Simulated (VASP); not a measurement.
Data:

```
EuS
1.0
    0.00000     2.90550     2.90550
    2.90550     0.00000     2.90550
    2.90550     2.90550     0.00000
Eu S
1 1
Direct
  0.00000   0.00000   0.00000
  0.50000   0.50000   0.50000
```

The numbers are results of MS2 meta-GGA, VASP's PBE PAW potentials (set 64) (plane waves; VASP), not measurements. Settings: 520 eV cut-off, 9×9×9 Γ-centred mesh, tetrahedra with Blöchl corrections, potentials Eu_2 S.

The 4f electrons are frozen in the core of the lanthanide potential, so 4f levels, which can set the real gap, and their magnetism are missing.

Question: Give the energies of bands 5 to 10 at the high-symmetry points, in eV from the valence-band maximum.

Answer: 
```
band     Γ      X      U      L      W
----  ----  -----  -----  -----  -----
5     0.00  -1.36  -1.62  -2.99  -1.64
6     0.00  -0.43  -1.29  -1.46  -1.16
7     0.00  -0.43  -0.96  -1.46  -1.16
8     4.33   2.16   3.71   6.20   5.04
9     4.33   6.81   7.18   6.86   5.04
10    4.33   7.16   7.85   7.44   7.36
```

The gap is indirect, 2.16 eV, from the valence maximum at Γ to the conduction minimum at X.

The compound is EuS in the rock salt structure. It was relaxed first, which changed the volume by -8 %.
